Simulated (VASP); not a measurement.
# LaN (Pm-3m) in VASP: further runs

One crystal, LaN, is run at these levels: LDA; tasks: single point, relaxation of cell and atoms.

Everything below comes from runs of VASP 6.6.1. Logs are shortened: lines on timing, memory, paths and dates and some standing lists are left out, and cuts for length are marked.

**1. Starting point**

The structure is cubic, space group Pm-3m (No. 221). The conventional cell has a = 2.990 Å, b = 2.990 Å, c = 2.990 Å, α = 90.00°, β = 90.00°, γ = 90.00°. La (site symmetry m-3m) has 8 N at 2.59 Å as nearest neighbours. N (site symmetry m-3m) is surrounded by 8 La at 2.59 Å.

The cell was built by a generator and needn't be a form met in nature.

**2. Single point, LDA**

Contents of INCAR:

```
ALGO = Normal ; EDIFF = 1E-6
ENCUT = 520 ; GGA = CA
ISIF = 2 ; ISMEAR = 0
LASPH = T ; LCHARG = F
LREAL = F ; LWAVE = F
NBANDS = 15 ; NELM = 60
PREC = Accurate ; SIGMA = 0.1
```

Contents of KPOINTS:

```
k-points
0
Gamma
  6 6 6
```

Contents of POSCAR:

```
LaN
1.0
    2.9902100000      0.0000000000      0.0000000000
    0.0000000000      2.9902100000      0.0000000000
    0.0000000000      0.0000000000      2.9902100000
La N
1 1
Direct
    0.0000000000      0.0000000000      0.0000000000
    0.5000000000      0.5000000000      0.5000000000
```

Potentials or basis: VASP PAW LDA potentials, release 64 (La, N).

On the command line:

```sh
$ cat potpaw_LDA.64/La/POTCAR potpaw_LDA.64/N/POTCAR > POTCAR
$ mpirun -np 1 vasp_std > vasp.out
```

OUTCAR:

```text
EDIFF = 1E-6
   ENCUT = 520
   GGA = CA
   ISIF = 2
   ISMEAR = 0
   LASPH = T
   LREAL = F
   NELM = 60
   PREC = Accurate

 ion  position               nearest neighbor table
   1  0.000  0.000  0.000-   2 2.59   2 2.59   2 2.59   2 2.59   2 2.59   2 2.59   2 2.59   2 2.59

   2  0.500  0.500  0.500-   1 2.59   1 2.59   1 2.59   1 2.59   1 2.59   1 2.59   1 2.59   1 2.59

  LATTYP: Found a simple cubic cell.
 ALAT       =     2.9902100000

  Lattice vectors:

 A1 = (   2.9902100000,   0.0000000000,   0.0000000000)
 A2 = (   0.0000000000,   2.9902100000,   0.0000000000)
 A3 = (   0.0000000000,   0.0000000000,   2.9902100000)

Analysis of symmetry for initial positions (statically):
=====================================================================
 Subroutine PRICEL returns:
 Original cell was already a primitive cell.

 Routine SETGRP: Setting up the symmetry group for a
 simple cubic supercell.

 Subroutine GETGRP returns: Found 48 space group operations
 (whereof 48 operations were pure point group operations)
 out of a pool of 48 trial point group operations.

The static configuration has the point symmetry O_h .

Analysis of symmetry for dynamics (positions and initial velocities):
=====================================================================
 Subroutine PRICEL returns:
 Original cell was already a primitive cell.

 Routine SETGRP: Setting up the symmetry group for a
 simple cubic supercell.

 Subroutine GETGRP returns: Found 48 space group operations
 (whereof 48 operations were pure point group operations)
 out of a pool of 48 trial point group operations.

The dynamic configuration has the point symmetry O_h .

 Subroutine INISYM returns: Found 48 space group operations
 (whereof 48 operations are pure point group operations),
 and found     1 'primitive' translations

----------------------------------------------------------------------------------------

                                     Primitive cell

  volume of cell :      26.7365

  direct lattice vectors                    reciprocal lattice vectors
     2.990210000  0.000000000  0.000000000     0.334424673  0.000000000  0.000000000
     0.000000000  2.990210000  0.000000000     0.000000000  0.334424673  0.000000000
     0.000000000  0.000000000  2.990210000     0.000000000  0.000000000  0.334424673

  length of vectors
     2.990210000  2.990210000  2.990210000     0.334424673  0.334424673  0.334424673

  position of ions in fractional coordinates (direct lattice)
     0.000000000  0.000000000  0.000000000
     0.500000000  0.500000000  0.500000000

  ion indices of the primitive-cell ions
   primitive index   ion index
                 1           1
                 2           2

----------------------------------------------------------------------------------------

 KPOINTS: k-points

Automatic generation of k-mesh.
 Grid dimensions read from file:
 generate k-points for:    6    6    6

 Generating k-lattice:

  Cartesian coordinates                     Fractional coordinates (reciprocal lattice)
     0.055737445  0.000000000  0.000000000     0.166666667  0.000000000  0.000000000
     0.000000000  0.055737445  0.000000000     0.000000000  0.166666667  0.000000000
     0.000000000  0.000000000  0.055737445     0.000000000  0.000000000  0.166666667

  Length of vectors
     0.055737445  0.055737445  0.055737445

  Shift w.r.t. Gamma in fractional coordinates (k-lattice)
     0.000000000  0.000000000  0.000000000

 Subroutine IBZKPT returns following result:
 ===========================================

 Found     20 irreducible k-points:

 Following reciprocal coordinates:
            Coordinates               Weight
  0.000000  0.000000  0.000000      1.000000
  0.166667  0.000000  0.000000      6.000000
  0.333333  0.000000  0.000000      6.000000
  0.500000  0.000000  0.000000      3.000000
  0.166667  0.166667  0.000000     12.000000
  0.333333  0.166667  0.000000     24.000000
[... 12 lines left out ...]
  0.500000  0.500000  0.333333      6.000000
  0.500000  0.500000  0.500000      1.000000
   k-points           NKPTS =     20   k-points in BZ     NKDIM =     20   number of bands    NBANDS=     15
   number of dos      NEDOS =    301   number of ions     NIONS =      2
   total plane-waves  NPLWV =  13824
   dimension x,y,z NGX =    24 NGY =   24 NGZ =   24
   dimension x,y,z NGXF=    48 NGYF=   48 NGZF=   48
   ions per type =               1   1
   NGX,Y,Z   is equivalent  to a cutoff of  13.34, 13.34, 13.34 a.u.
   NGXF,Y,Z  is equivalent  to a cutoff of  26.69, 26.69, 26.69 a.u.
 SYSTEM =  unknown system
   PREC   = accura    normal or accurate (medium, high low for compatibility)
   ISTART =      0    job   : 0-new  1-cont  2-samecut
   ICHARG =      2    charge: 1-file 2-atom 10-const
   ISPIN  =      1    spin polarized calculation?
   LNONCOLLINEAR =      F non collinear calculations
   LSORBIT =      F    spin-orbit coupling
   LASPH  =      T    aspherical Exc in radial PAW
   ENCUT  =  520.0 eV  38.22 Ry    6.18 a.u.   5.56  5.56  5.56*2*pi/ulx,y,z
   NELM   =     60;   NELMIN=  2; NELMDL= -5     # of ELM steps
   EDIFF  = 0.1E-05   stopping-criterion for ELM
   LREAL  =      F    real-space projection
   EDIFFG = 0.1E-04   stopping-criterion for IOM
   NSW    =      0    number of steps for IOM
   IBRION =     -1    ionic relax: 0-MD 1-quasi-New 2-CG
   NFREE  =      0    steps in history (QN), initial steepest desc. (CG)
   ISIF   =      2    stress and relaxation
   ISYM   =      2    0-nonsym 1-usesym 2-fastsym
   POTIM  = 0.5000    time-step for ionic-motion
   TEBEG  =    0.0;   TEEND  =   0.0 temperature during run
   PSTRESS=    0.0 pullay stress
   NELECT =      16.0000    total number of electrons
   NUPDOWN=      -1.0000    fix difference up-down
   EMIN   =  10.00;   EMAX   =-10.00  energy-range for DOS
   EFERMI =   0.00;   METHOD = LEGACY
   ISMEAR =     0;   SIGMA  =   0.10  broadening in eV -4-tet -1-fermi 0-gaus
   EFERMI_NEDOS =   21; number of points for ismear=-14 and -15
   IALGO  =     38    algorithm
   IMIX   =      4    mixing-type and parameters
     AMIX     =   0.40;   BMIX     =  1.00
     AMIX_MAG =   1.60;   BMIX_MAG =  1.00
  volume/ion in A,a.u.               =      13.37        90.21
  Fermi-wavevector in a.u.,A,eV,Ry     =   1.379579  2.607026 25.895115  1.903237
  Thomas-Fermi vector in A             =   2.504535
   LORBIT       =      0    0 simple, 1 ext, 2 COOP (PROOUT), +10 PAW based schemes
   GGA     = CA    functional components
   LHFCALC =     F    Hartree Fock is set to
   AEXX    =    0.0000 exact exchange contribution
   IVDW    =     0    specifies the selected vdW correction
   LEPSILON=     F    determine dielectric tensor
   LRPA    =     F    only Hartree local field effects (RPA)
 non-spin polarized calculation
 Gauss-broadening in eV      SIGMA  =   0.10
  energy-cutoff  :      520.00
  volume of cell :       26.74
 maximum number of plane-waves:       739
 NGX is ok and might be reduce to    24
   NGX = 11   NGY = 11   NGZ = 11

 number of electron      16.0000001 magnetization

 Free energy of the ion-electron system (eV)
  ---------------------------------------------------
  ext. energy  EPLUGINS =         0.00000000
  ---------------------------------------------------
  free energy    TOTEN  =       -16.37789598 eV

  energy without entropy =      -16.37233860  energy(sigma->0) =      -16.37511729

 E-fermi :  11.9916     XC(G=0): -12.7064

 val. band max:       11.8803238449   @ k =   0.1667   0.1667   0.0000
 cond. band min:      11.9961425161   @ k =   0.1667   0.0000   0.0000
 fundamental gap:      0.1158186712
 Fermi energy:        11.9916164563

 k-point     1 :       0.0000    0.0000    0.0000
  band No.  band energies     occupation
      1     -20.0188      2.00000
      2      -1.6158      2.00000
      3      -1.6158      2.00000
      4      -1.6158      2.00000
      5      -0.4013      2.00000
      6      11.1052      2.00000
      7      11.1052      2.00000
      8      12.3981      0.00000
      9      12.3981      0.00000
     10      12.3981      0.00000
     11      15.7088      0.00000
     12      15.7088      0.00000
     13      15.7088      0.00000
     14      16.5834      0.00000
     15      17.0924      0.00000

 k-point     2 :       0.1667    0.0000    0.0000
  band No.  band energies     occupation
      1     -19.8491      2.00000
      2      -3.5626      2.00000
      3      -1.4612      2.00000
      4      -1.4612      2.00000
      5       0.8174      2.00000
      6      11.0697      2.00000
      7      11.3624      2.00000
      8      11.9961      0.94896
      9      11.9961      0.94896
     10      12.9164      0.00000
     11      15.5177      0.00000
     12      15.7551      0.00000
     13      15.7551      0.00000
     14      16.5043      0.00000
     15      16.9500      0.00000

 k-point     3 :       0.3333    0.0000    0.0000
  band No.  band energies     occupation
      1     -19.4774      2.00000
      2      -5.7428      2.00000
      3      -1.1279      2.00000
      4      -1.1279      2.00000
      5       1.8928      2.00000
      6       9.3375      2.00000
      7      11.1119      2.00000
      8      11.1119      2.00000
      9      12.0208      0.67961
     10      14.9802      0.00000
     11      15.0238      0.00000
     12      15.8853      0.00000
     13      15.8853      0.00000
     14      16.3588      0.00000
     15      16.8400      0.00000
[... 271 lines left out ...]
 k-point    19 :       0.5000    0.5000    0.3333
  band No.  band energies     occupation
      1     -18.1083      2.00000
      2      -4.4165      2.00000
      3      -4.4165      2.00000
      4      -3.3757      2.00000
      5       0.2053      2.00000
      6       7.6404      2.00000
      7       7.6404      2.00000
      8       7.7454      2.00000
      9      15.9671      0.00000
     10      15.9671      0.00000
     11      15.9909      0.00000
     12      16.5504      0.00000
     13      16.5504      0.00000
     14      16.5962      0.00000
     15      16.6565      0.00000

 k-point    20 :       0.5000    0.5000    0.5000
  band No.  band energies     occupation
      1     -17.9311      2.00000
      2      -4.1677      2.00000
      3      -4.1677      2.00000
      4      -4.1677      2.00000
      5       0.5857      2.00000
      6       6.7704      2.00000
      7       6.7704      2.00000
      8       6.7704      2.00000
      9      16.0064      0.00000
     10      16.0064      0.00000
     11      16.0064      0.00000
     12      16.5991      0.00000
     13      16.6181      0.00000
     14      16.6181      0.00000
     15      16.6181      0.00000

------------------------ aborting loop because EDIFF is reached ----------------------------------------

  FORCE on cell =-STRESS in cart. coord.  units (eV):
  Direction    XX          YY          ZZ          XY          YZ          ZX
  --------------------------------------------------------------------------------------
  -------------------------------------------------------------------------------------
  Total        3.2673656      3.2673656      3.2673656     -0.0000000     -0.0000000      0.0000000
  in kB      195.7957442    195.7957442    195.7957442     -0.0000000     -0.0000000      0.0000000
  external PRESSURE =     195.7957442 kB  Pullay stress =       0.0000000 kB

 VOLUME and BASIS-vectors are now :
 -----------------------------------------------------------------------------
  energy-cutoff  :      520.00
  volume of cell :       26.74
      direct lattice vectors                 reciprocal lattice vectors
     2.990210000  0.000000000  0.000000000     0.334424673  0.000000000  0.000000000
     0.000000000  2.990210000  0.000000000     0.000000000  0.334424673  0.000000000
     0.000000000  0.000000000  2.990210000     0.000000000  0.000000000  0.334424673

 POSITION                                       TOTAL-FORCE (eV/Angst)
 -----------------------------------------------------------------------------------
      0.00000      0.00000      0.00000         0.000000      0.000000      0.000000
      1.49510      1.49510      1.49510         0.000000      0.000000      0.000000
 -----------------------------------------------------------------------------------
    total drift:                                0.000000      0.000000     -0.000000

  FREE ENERGIE OF THE ION-ELECTRON SYSTEM (eV)
  ---------------------------------------------------
  free  energy   TOTEN  =       -16.3778959800 eV

  energy  without entropy=      -16.3723386037  energy(sigma->0) =      -16.37511729
```

It took 13 s on 1 thread of Intel Xeon Platinum 8259CL at 2.50GHz (Skylake/Cascade Lake), shared host; peak memory 0.14 GiB.

What came out:

```yaml
Free_energy: -16.3779 eV
Pressure: 19.6 GPa
Band_gap_on_the_k_mesh: none (metal or under the smearing width)
```

Caveat: so large a pressure means that the cell lies far from this level's equilibrium, or that cutoff or potentials fall short. Spin-orbit coupling is left out, which matters for the levels of La.

**3. Single point, LDA**

This run uses another cell than the first one, of 14.87 Å³/atom, 1.112 times its volume.

Contents of INCAR:

```
  PREC = Accurate
  ENCUT = 520
  EDIFF = 1E-6
  ISMEAR = 0
  SIGMA = 0.1
  LREAL = F
  LASPH = T
  NELM = 80
  ALGO = Normal
  ISIF = 2
  LWAVE = F
  LCHARG = F
  NBANDS = 15
```

Contents of KPOINTS:

```
Automatic mesh
0
Gamma
  6 6 6
```

Contents of POSCAR:

```
LaN
1.0
    3.0981670519      0.0000000000      0.0000000000
    0.0000000000      3.0981670519      0.0000000000
    0.0000000000      0.0000000000      3.0981670519
La N
1 1
Direct
    0.0000000000      0.0000000000      0.0000000000
    0.5000000000      0.5000000000      0.5000000000
```

Potentials or basis: VASP PAW LDA potentials, release 64 (La, N).

On the command line:

```sh
$ cat potpaw_LDA.64/La/POTCAR potpaw_LDA.64/N/POTCAR > POTCAR
$ mpirun -np 1 vasp_std > vasp.out
```

Wall time 12 s (1 thread of Intel Xeon Platinum 8259CL at 2.50GHz (Skylake/Cascade Lake), shared host); peak memory 0.14 GiB.

Results (log left out):

- Free energy: -16.5474 eV
- Pressure: 0.0 GPa
- Band gap on the k mesh: none (metal or under the smearing width)

Levels at points of the mesh, in eV from the Fermi level:
```tsv
k point	band 4	band 5	band 6	band 7	band 8	band 9	band 10	band 11	band 12	band 13
(0.00, 0.00, 0.00)	-14.04	-12.21	-0.68	-0.68	0.30	0.30	0.30	3.36	3.36	3.36
(0.50, 0.00, 0.00)	-13.57	-9.93	-3.39	-1.08	-1.08	0.54	2.46	3.11	3.54	3.54
(0.50, 0.50, 0.00)	-13.21	-12.13	-0.92	-0.92	-0.23	1.83	3.31	3.46	3.46	3.94
(0.50, 0.50, 0.50)	-16.12	-11.15	-4.57	-4.57	-4.57	3.55	3.55	3.55	4.04	4.09
```

The run has no spin-orbit coupling, so splittings on La are missing.

[end of part 1 of 2]
